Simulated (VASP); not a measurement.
Input:

```
CELL_PARAMETERS angstrom
      4.18453     0.00000     0.00000
      0.00000     4.18453     0.00000
      0.00000     0.00000     7.30359
ATOMIC_POSITIONS crystal
  Sr 0.00000 0.50000 0.81394
  Sr 0.50000 0.00000 0.18606
  Br 0.50000 0.00000 0.64639
  Br 0.00000 0.50000 0.35361
  F  0.50000 0.50000 0.00000
  F  0.00000 0.00000 0.00000
```

Computed with PBEsol GGA, VASP's PBE PAW potentials (set 64) (plane waves; VASP). Numerical set-up: 520 eV cut-off, 7×7×4 Γ-centred mesh, Gaussian smearing of 0.010 eV, potentials Sr_sv Br F.

Problem. Give the direction-averaged independent-particle dielectric function (no local fields, no excitons; a broadening of 0.1 eV leaves a tail below the gap, and fine structure carries the noise of the k-mesh).

Solution. 
```
ħω (eV)     ε₁    ε₂
-------  -----  ----
0.00      3.58  0.00
0.40      3.59  0.00
0.80      3.61  0.01
1.20      3.63  0.01
1.60      3.68  0.01
2.00      3.73  0.02
2.50      3.82  0.02
2.90      3.92  0.03
3.30      4.04  0.03
3.70      4.20  0.05
4.10      4.41  0.06
4.60      4.79  0.10
5.00      5.28  0.24
5.40      5.86  0.34
5.80      6.42  0.98
6.20      7.20  1.79
6.70      7.93  5.86
7.10      5.12  7.57
7.50      2.16  6.67
7.90      1.06  5.52
8.30     -0.07  4.59
8.80      0.29  3.21
9.20      1.07  3.08
9.60      1.16  2.89
10.00     0.46  3.04
10.40     0.82  2.73
10.90     0.47  2.92
11.30     0.08  2.37
11.70     0.31  2.19
12.10     0.67  2.06
12.50     0.25  2.31
13.00    -0.01  1.74
```
ε₂ peaks at 7.2 eV (height 7.9); ε₁(0) averages 3.58, so the electronic refractive index below the gap tends to √3.58 = 1.89.

The structure comes from a computed database's SrBrF entry (P4/nmm); how it stands against other phases isn't given here. It was relaxed first.
